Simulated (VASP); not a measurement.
# GeH₄, constrained molecular dynamics: which settings are enough?

GeH₄, molecule in box, 5 atoms in the cell. PBE, constrained or biased molecular dynamics; PAW potentials Ge, H (PBE set). VASP 6.6.1.

Wanted: energy drift within 1 meV/atom/ps; spread of the total energy within 1 meV/atom.

Temperature (K): 300; Held coordinates: all bonds to hydrogen; Forces: trained on the fly.

POSCAR:
```
GeH4
   1.00000000000000
     8.5000000000000000    0.0000000000000000    0.0000000000000000
     0.0000000000000000    8.5000000000000000    0.0000000000000000
     0.0000000000000000    0.0000000000000000    8.5000000000000000
  Ge              H
     1     4
Direct
     0.6007673074315707    0.4845426658177757    0.6005726512272295
     0.6356535307052542    0.6599937151089630    0.5657143474344766
     0.7060275133235768    0.3791960314120510    0.4954412060957197
     0.4252848461372301    0.4498266713505619    0.5657077857766859
     0.6354463040125867    0.4498516218297463    0.7760999423786150
```

The series start from Time step (fs): 1; SHAKETOL: 1e-6. Each series keeps the choices made before it, and each single choice may use up half of a tolerance.

## Time step (fs)

| Time step (fs) | Energy drift (meV/atom/ps) | Spread of the total energy (meV/atom) | Time (s) |
|---|---|---|---|
| 4 | 0.0 | 0.2 | 2.9 |
| 3 | 0.0 | 0.1 | 4.2 |
| 2 | 0.0 | 0.1 | 4.7 |
| 1.5 | 0.0 | 0.0 | 5.6 |
| 1 | 0.0 | 0.0 | 6.2 |
| 0.5 (reference) | 0.0 | 0.0 | 11 |

Chosen: 4, the loosest value from which every tighter one stays within half of the tolerance.

## SHAKETOL

| SHAKETOL | Energy drift (meV/atom/ps) | Spread of the total energy (meV/atom) | Time (s) |
|---|---|---|---|
| 0.01 | -0.7 | 2.0 | 2.3 |
| 0.001 | -0.3 | 0.9 | 2.7 |
| 0.0001 | 0.0 | 0.2 | 2.5 |
| 1e-5 | 0.0 | 0.2 | 2.3 |
| 1e-6 | 0.0 | 0.2 | 2.9 |
| 1e-8 (reference) | 0.0 | 0.2 | 2.8 |

Chosen: 0.0001.

## All choices together

| Input | Energy drift (meV/atom/ps) | Spread of the total energy (meV/atom) | Time (s) |
|---|---|---|---|
| no constraints at a long step (naive) | 0.0 | 0.6 | 2.8 |
| chosen settings | 0.0 | 0.2 | 2.5 |
| reference settings throughout | 0.0 | 0.0 | 16 |

The tolerance is met.

## The input

INCAR:
```
SYSTEM = GeH4
PREC = Normal ; ENCUT = 250
ISYM = 0 ; ISMEAR = 0
SIGMA = 0.05 ; LWAVE = .FALSE.
LCHARG = .FALSE. ; ML_LMLFF = .TRUE.
ML_MODE = run ; NWRITE = 0
IBRION = 0 ; ISIF = 2
TEBEG = 300 ; POTIM = 4.0
RANDOM_SEED = 864314 0 0 ; MDALGO = 1
ANDERSEN_PROB = 0.0 ; SHAKETOL = 1E-4
NSW = 2500 ; ML_OUTBLOCK = 10
```

KPOINTS:
```
k-points
0
Gamma
  1 1 1
```

ICONST:
```
R 1 4 0
R 1 5 0
R 1 2 0
R 1 3 0
```

Commands:
```
cat potpaw_PBE.64/Ge/POTCAR potpaw_PBE.64/H/POTCAR > POTCAR
cp ../ML_FF ML_FF
cp ../POSCAR.min POSCAR
mpirun -np 4 vasp_gam > vasp.out
```

The naive input happens to agree within the tolerance here, in 2.8 s.

Limits: ML_FF is the force field of an earlier training run on this subject; POSCAR.min is its relaxed minimum; forces come from a force field fitted to DFT on this subject alone.

The chosen input took VASP 6.6.1 2.5 s on 4 cores (Intel Xeon Platinum 8259CL @ 2.50GHz (Skylake/Cascade Lake)), a shared host.
